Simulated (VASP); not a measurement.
# LaAs (Pm-3m) in VASP: further runs, part 3 of 3

VASP 6.6.1. The steps go on from the part before.

### Step 6. Single point, r2SCAN

File POSCAR:

```
LaAs
1.0
    3.7431204613      0.0000000000      0.0000000000
    0.0000000000      3.7431204613      0.0000000000
    0.0000000000      0.0000000000      3.7431204613
La As
1 1
Direct
    0.0000000000      0.0000000000      0.0000000000
    0.5000000000      0.5000000000      0.5000000000
```

File INCAR.step1:

```
ALGO = Normal
EDIFF = 1E-5
ENCUT = 550
GGA = PE
GGA_COMPAT = F
ISMEAR = 1
LASPH = T
LCHARG = F
LMAXMIX = 6
LREAL = F
LWAVE = T
NBANDS = 15
NELM = 200
PREC = Accurate
SIGMA = 0.05
```

File INCAR.step2:

```
ALGO = Normal
EDIFF = 1E-6
ENCUT = 550
GGA_COMPAT = F
ISIF = 2
ISMEAR = 1
ISTART = 1
LASPH = T
LCHARG = T
LELF = T
LMAXMIX = 6
LMIXTAU = T
LREAL = F
LVHAR = T
LWAVE = F
METAGGA = R2SCAN
NBANDS = 15
NELM = 200
PREC = Accurate
SIGMA = 0.05
```

File KPOINTS:

```
k-points
0
Gamma
  10 10 10
```

Potentials or basis: VASP PAW PBE potentials, release 64 (La, As).

Command:

```sh
$ cat potpaw_PBE.64/La/POTCAR potpaw_PBE.64/As/POTCAR > POTCAR
$ cp INCAR.step1 INCAR
$ mpirun -np 1 vasp_std > vasp.out
$ cp INCAR.step2 INCAR
$ mpirun -np 1 vasp_std > vasp.out
```

OUTCAR:

```text
EDIFF = 1E-6
   ENCUT = 550
   ISIF = 2
   ISMEAR = 1
   ISTART = 1
   LASPH = T
   LREAL = F
   METAGGA = R2SCAN
   NELM = 200
   PREC = Accurate

 ion  position               nearest neighbor table
   1  0.000  0.000  0.000-   2 3.24   2 3.24   2 3.24   2 3.24   2 3.24   2 3.24   2 3.24   2 3.24

   2  0.500  0.500  0.500-   1 3.24   1 3.24   1 3.24   1 3.24   1 3.24   1 3.24   1 3.24   1 3.24

  LATTYP: Found a simple cubic cell.
 ALAT       =     3.7431204613

  Lattice vectors:

 A1 = (   3.7431204613,   0.0000000000,   0.0000000000)
 A2 = (   0.0000000000,   3.7431204613,   0.0000000000)
 A3 = (   0.0000000000,   0.0000000000,   3.7431204613)

Analysis of symmetry for initial positions (statically):
=====================================================================
 Subroutine PRICEL returns:
 Original cell was already a primitive cell.

 Routine SETGRP: Setting up the symmetry group for a
 simple cubic supercell.

 Subroutine GETGRP returns: Found 48 space group operations
 (whereof 48 operations were pure point group operations)
 out of a pool of 48 trial point group operations.

The static configuration has the point symmetry O_h .

Analysis of symmetry for dynamics (positions and initial velocities):
=====================================================================
 Subroutine PRICEL returns:
 Original cell was already a primitive cell.

 Routine SETGRP: Setting up the symmetry group for a
 simple cubic supercell.

 Subroutine GETGRP returns: Found 48 space group operations
 (whereof 48 operations were pure point group operations)
 out of a pool of 48 trial point group operations.

The dynamic configuration has the point symmetry O_h .

 Subroutine INISYM returns: Found 48 space group operations
 (whereof 48 operations are pure point group operations),
 and found     1 'primitive' translations

----------------------------------------------------------------------------------------

                                     Primitive cell

  volume of cell :      52.4447

  direct lattice vectors                    reciprocal lattice vectors
     3.743120461  0.000000000  0.000000000     0.267156777  0.000000000  0.000000000
     0.000000000  3.743120461  0.000000000     0.000000000  0.267156777  0.000000000
     0.000000000  0.000000000  3.743120461     0.000000000  0.000000000  0.267156777

  length of vectors
     3.743120461  3.743120461  3.743120461     0.267156777  0.267156777  0.267156777

  position of ions in fractional coordinates (direct lattice)
     0.000000000  0.000000000  0.000000000
     0.500000000  0.500000000  0.500000000

  ion indices of the primitive-cell ions
   primitive index   ion index
                 1           1
                 2           2

----------------------------------------------------------------------------------------

 KPOINTS: k-points

Automatic generation of k-mesh.
 Grid dimensions read from file:
 generate k-points for:   10   10   10

 Generating k-lattice:

  Cartesian coordinates                     Fractional coordinates (reciprocal lattice)
[... 41 lines left out ...]
 [... further k-points ...]
   k-points           NKPTS =     56   k-points in BZ     NKDIM =     56   number of bands    NBANDS=     15
   number of dos      NEDOS =    301   number of ions     NIONS =      2
   total plane-waves  NPLWV =  27000
   dimension x,y,z NGX =    30 NGY =   30 NGZ =   30
   dimension x,y,z NGXF=    60 NGYF=   60 NGZF=   60
   ions per type =               1   1
   NGX,Y,Z   is equivalent  to a cutoff of  13.32, 13.32, 13.32 a.u.
   NGXF,Y,Z  is equivalent  to a cutoff of  26.65, 26.65, 26.65 a.u.
 SYSTEM =  unknown system
   PREC   = accura    normal or accurate (medium, high low for compatibility)
   ISTART =      1    job   : 0-new  1-cont  2-samecut
   ICHARG =      0    charge: 1-file 2-atom 10-const
   ISPIN  =      1    spin polarized calculation?
   LNONCOLLINEAR =      F non collinear calculations
   LSORBIT =      F    spin-orbit coupling
   LASPH  =      T    aspherical Exc in radial PAW
   ENCUT  =  550.0 eV  40.42 Ry    6.36 a.u.   7.16  7.16  7.16*2*pi/ulx,y,z
   NELM   =    200;   NELMIN=  2; NELMDL=  0     # of ELM steps
   EDIFF  = 0.1E-05   stopping-criterion for ELM
   LREAL  =      F    real-space projection
   EDIFFG = 0.1E-04   stopping-criterion for IOM
   NSW    =      0    number of steps for IOM
   IBRION =     -1    ionic relax: 0-MD 1-quasi-New 2-CG
   NFREE  =      0    steps in history (QN), initial steepest desc. (CG)
   ISIF   =      2    stress and relaxation
   ISYM   =      2    0-nonsym 1-usesym 2-fastsym
   POTIM  = 0.5000    time-step for ionic-motion
   TEBEG  =    0.0;   TEEND  =   0.0 temperature during run
   PSTRESS=    0.0 pullay stress
   NELECT =      16.0000    total number of electrons
   NUPDOWN=      -1.0000    fix difference up-down
   EMIN   =  10.00;   EMAX   =-10.00  energy-range for DOS
   EFERMI =   0.00;   METHOD = LEGACY
   ISMEAR =     1;   SIGMA  =   0.05  broadening in eV -4-tet -1-fermi 0-gaus
   EFERMI_NEDOS =   21; number of points for ismear=-14 and -15
   IALGO  =     38    algorithm
   IMIX   =      4    mixing-type and parameters
     AMIX     =   0.40;   BMIX     =  1.00
     AMIX_MAG =   1.60;   BMIX_MAG =  1.00
  volume/ion in A,a.u.               =      26.22       176.96
  Fermi-wavevector in a.u.,A,eV,Ry     =   1.102083  2.082635 16.525462  1.214587
  Thomas-Fermi vector in A             =   2.238520
   LORBIT       =      0    0 simple, 1 ext, 2 COOP (PROOUT), +10 PAW based schemes
   METAGGA = R2SCAN    functional components
   LHFCALC =     F    Hartree Fock is set to
   AEXX    =    0.0000 exact exchange contribution
   IVDW    =     0    specifies the selected vdW correction
   LEPSILON=     F    determine dielectric tensor
   LRPA    =     F    only Hartree local field effects (RPA)
 non-spin polarized calculation
 Methfessel and Paxton  Order N= 1 SIGMA  =   0.05
  energy-cutoff  :      550.00
  volume of cell :       52.44
 maximum number of plane-waves:      1568
 NGX is ok and might be reduce to    30
   NGX = 15   NGY = 15   NGZ = 15

 number of electron      15.9999998 magnetization

 Free energy of the ion-electron system (eV)
  ---------------------------------------------------
  ext. energy  EPLUGINS =         0.00000000
  ---------------------------------------------------
  free energy    TOTEN  =       -47.32446181 eV

  energy without entropy =      -47.32415791  energy(sigma->0) =      -47.32436051

 E-fermi :   7.7147     XC(G=0): -10.7091

 val. band max:        7.6898884954   @ k =   0.1000   0.1000   0.0000
 cond. band min:       7.7158317537   @ k =   0.4000   0.4000   0.0000
 fundamental gap:      0.0259432583
 Fermi energy:         7.7146939760

 k-point     1 :       0.0000    0.0000    0.0000
  band No.  band energies     occupation
      1     -26.3444      2.00000
      2      -9.2973      2.00000
      3      -9.2973      2.00000
      4      -9.2973      2.00000
      5      -3.4493      2.00000
      6       7.1316      2.00000
      7       7.1316      2.00000
      8       7.8284     -0.00600
      9       7.8284     -0.00600
     10       7.8284     -0.00600
     11      10.0786      0.00000
     12      10.0786      0.00000
     13      10.0786      0.00000
     14      10.3128      0.00000
[... 401 lines left out ...]
      2      -9.9078      2.00000
      3      -9.3220      2.00000
      4      -9.2986      2.00000
      5      -2.4844      2.00000
      6       4.7229      2.00000
      7       6.4679      2.00000
      8       7.0636      2.00000
      9       8.1965     -0.00000
     10       9.5332      0.00000
     11       9.9358      0.00000
     12       9.9755      0.00000
     13      10.1118      0.00000
     14      10.1941      0.00000
     15      10.4327      0.00000

 [... further k-points ...]

------------------------ aborting loop because EDIFF is reached ----------------------------------------

  FORCE on cell =-STRESS in cart. coord.  units (eV):
  Direction    XX          YY          ZZ          XY          YZ          ZX
  --------------------------------------------------------------------------------------
  -------------------------------------------------------------------------------------
  Total       -0.0326546     -0.0326546     -0.0326546      0.0000000      0.0000000      0.0000000
  in kB       -0.9975945     -0.9975945     -0.9975945      0.0000000      0.0000000      0.0000000
  external PRESSURE =      -0.9975945 kB  Pullay stress =       0.0000000 kB

 VOLUME and BASIS-vectors are now :
 -----------------------------------------------------------------------------
  energy-cutoff  :      550.00
  volume of cell :       52.44
      direct lattice vectors                 reciprocal lattice vectors
     3.743120461  0.000000000  0.000000000     0.267156777  0.000000000  0.000000000
     0.000000000  3.743120461  0.000000000     0.000000000  0.267156777  0.000000000
     0.000000000  0.000000000  3.743120461     0.000000000  0.000000000  0.267156777

 POSITION                                       TOTAL-FORCE (eV/Angst)
 -----------------------------------------------------------------------------------
      0.00000      0.00000      0.00000         0.000000      0.000000      0.000000
      1.87156      1.87156      1.87156         0.000000      0.000000      0.000000
 -----------------------------------------------------------------------------------
    total drift:                               -0.000000      0.000000     -0.000000

  FREE ENERGIE OF THE ION-ELECTRON SYSTEM (eV)
  ---------------------------------------------------
  free  energy   TOTEN  =       -47.3244618058 eV

  energy  without entropy=      -47.3241579141  energy(sigma->0) =      -47.32436051
```

OUTCAR.step1:

```text
EDIFF = 1E-5
   ENCUT = 550
   GGA = PE
   ISMEAR = 1
   LASPH = T
[... 654 lines left out ...]
 -----------------------------------------------------------------------------------
      0.00000      0.00000      0.00000         0.000000      0.000000      0.000000
      1.87156      1.87156      1.87156         0.000000      0.000000      0.000000
 -----------------------------------------------------------------------------------
    total drift:                               -0.000000     -0.000000     -0.000000

  FREE ENERGIE OF THE ION-ELECTRON SYSTEM (eV)
  ---------------------------------------------------
  free  energy   TOTEN  =       -11.9848294855 eV

  energy  without entropy=      -11.9844539049  energy(sigma->0) =      -11.98470429
```

OSZICAR.step1:

```text
N       E                     dE             d eps       ncg     rms          rms(c)
DAV:   1     0.124170474313E+03    0.12417E+03   -0.59231E+03  1696   0.144E+03
DAV:   2     0.566576626234E+00   -0.12360E+03   -0.11266E+03  2053   0.200E+02
DAV:   3    -0.114635702615E+02   -0.12030E+02   -0.11664E+02  2246   0.967E+01
DAV:   4    -0.121160810993E+02   -0.65251E+00   -0.64288E+00  3056   0.166E+01
DAV:   5    -0.121385896615E+02   -0.22509E-01   -0.22501E-01  2128   0.309E+00    0.316E+00
DAV:   6    -0.119814482251E+02    0.15714E+00   -0.63147E-01  3004   0.416E+00    0.184E+00
DAV:   7    -0.119762437528E+02    0.52045E-02   -0.38918E-02  2519   0.207E+00    0.994E-01
DAV:   8    -0.119843055440E+02   -0.80618E-02   -0.39891E-02  2627   0.154E+00    0.276E-01
DAV:   9    -0.119848641529E+02   -0.55861E-03   -0.49582E-03  2928   0.811E-01    0.939E-02
DAV:  10    -0.119848419146E+02    0.22238E-04   -0.73084E-04  3187   0.304E-01    0.712E-02
DAV:  11    -0.119848319934E+02    0.99212E-05   -0.17706E-04  2755   0.196E-01    0.179E-02
DAV:  12    -0.119848294855E+02    0.25080E-05   -0.95703E-06  1854   0.428E-02
   1 F= -.11984829E+02 E0= -.11984704E+02  d E =-.375581E-03
```

Wall time 5.9 min (1 thread of Intel Xeon 8481C, shared host); peak memory 0.23 GiB.

What came out:

```yaml
Free_energy: -47.3245 eV
Pressure: -0.1 GPa
Band_gap_on_the_k_mesh: zero (bands 8 and 9 overlap by 0.52 eV)
```

Caveat: the PAW data sets were made with another functional, which shifts forces and pressure a little; spin-orbit coupling is left out, which moves the levels of the heavy elements.

### Step 7. Single point, r2SCAN (26.75 Å³/atom)

This run uses another cell than the first one, of 26.75 Å³/atom.

File POSCAR:

```
LaAs
1.0
    3.7679100610      0.0000000000      0.0000000000
    0.0000000000      3.7679100610      0.0000000000
    0.0000000000      0.0000000000      3.7679100610
La As
1 1
Direct
    0.0000000000      0.0000000000      0.0000000000
    0.5000000000      0.5000000000      0.5000000000
```

File INCAR.step1:

```
SYSTEM = LaAs
PREC     = Accurate       ! precision mode
ENCUT    = 550            ! plane-wave cutoff, eV
ISMEAR   = 0              ! smearing method
SIGMA    = 0.05           ! smearing width, eV
LREAL    = .FALSE.        ! projectors in reciprocal space
LASPH    = .TRUE.         ! aspherical terms in the spheres
NELM     = 200            ! most SCF steps
NBANDS   = 15             ! bands
GGA      = PE             ! functional
ALGO     = Normal         ! electronic algorithm
EDIFF    = 1E-5           ! SCF threshold, eV
LWAVE    = .TRUE.         ! write WAVECAR
LCHARG   = .FALSE.        ! write CHGCAR
GGA_COMPAT= .FALSE.      
LMAXMIX  = 6              ! l up to which the mixer works
```

File INCAR.step2:

```
SYSTEM = LaAs
PREC     = Accurate       ! precision mode
ENCUT    = 550            ! plane-wave cutoff, eV
EDIFF    = 1E-6           ! SCF threshold, eV
ISMEAR   = 0              ! smearing method
SIGMA    = 0.05           ! smearing width, eV
LREAL    = .FALSE.        ! projectors in reciprocal space
LASPH    = .TRUE.         ! aspherical terms in the spheres
NELM     = 200            ! most SCF steps
ALGO     = Normal         ! electronic algorithm
ISIF     = 2              ! what is computed and relaxed
LWAVE    = .FALSE.        ! write WAVECAR
LCHARG   = .FALSE.        ! write CHGCAR
METAGGA  = R2SCAN         ! meta-GGA
LMIXTAU  = .TRUE.       
NBANDS   = 15             ! bands
ISTART   = 1            
GGA_COMPAT= .FALSE.      
LMAXMIX  = 6              ! l up to which the mixer works
```

File KPOINTS:

```
regular mesh
0
G
  10 10 10
  0 0 0
```

Command:

```sh
$ cat potpaw_PBE.64/La/POTCAR potpaw_PBE.64/As/POTCAR > POTCAR
$ cp INCAR.step1 INCAR
$ mpirun -np 1 vasp_std > vasp.out
$ cp INCAR.step2 INCAR
$ mpirun -np 1 vasp_std > vasp.out
```

Run time: 5.5 min. Hardware: 1 thread of AMD EPYC (Zen 3), shared host; peak memory 0.2 GiB.

Results (log left out):

```
Free energy            : -47.3200 eV
Pressure               : -1.4 GPa
Band gap on the k mesh : zero (bands 8 and 9 overlap by 0.52 eV)
```

Levels at points of the mesh, in eV from the Fermi level:
```tsv
k point	band 6	band 7	band 8	band 9	band 10	band 11
(0.00, 0.00, 0.00)	-0.55	-0.55	0.09	0.09	0.09	2.29
(0.50, 0.00, 0.00)	-4.21	-0.96	-0.96	0.37	1.79	2.14
(0.50, 0.50, 0.00)	-2.10	-2.10	0.23	0.32	2.21	2.21
(0.50, 0.50, 0.50)	-3.98	-3.98	-3.98	2.28	2.28	2.28
```

Caveat: the PAW data sets were made with another functional, which shifts forces and pressure a little; spin-orbit coupling is left out, which moves the levels of the heavy elements.

### Step 8. Overview

```tsv
level	cell	k mesh	cutoff (eV)	smearing	gap on the mesh (eV)	pressure (GPa)
r2SCAN	a = 3.745 Å, 2 atoms	10 × 10 × 10	550	gaussian 0.05 eV	none	-0.4
r2SCAN	a = 3.718 Å, 2 atoms	10 × 10 × 10	550	gaussian 0.05 eV	none	1.4
r2SCAN	a = 3.743 Å, 2 atoms	10 × 10 × 10	550	gaussian 0.05 eV	none	-0.1
PBE	a = 3.645 Å, 2 atoms	6 × 6 × 6	500	gaussian 0.05 eV	none	6.3
r2SCAN	a = 3.743 Å, 2 atoms	10 × 10 × 10	550	methfessel-paxton 0.05 eV	none	-0.1
r2SCAN	a = 3.768 Å, 2 atoms	10 × 10 × 10	550	gaussian 0.05 eV	none	-1.4
```

Alike in all rows: task single point; potentials or basis VASP PAW PBE potentials, release 64 (La, As); no spin polarisation.

Caveats: spin-orbit coupling is left out, which moves the levels of the heavy elements; the PAW data sets were made with another functional, which shifts forces and pressure a little (at least some runs); the cell stands under pressure (at least some runs).

Absolute energies hang on the potentials; compare differences alone.

The gap in the log of VASP goes by the Fermi energy; the results here count the filled bands.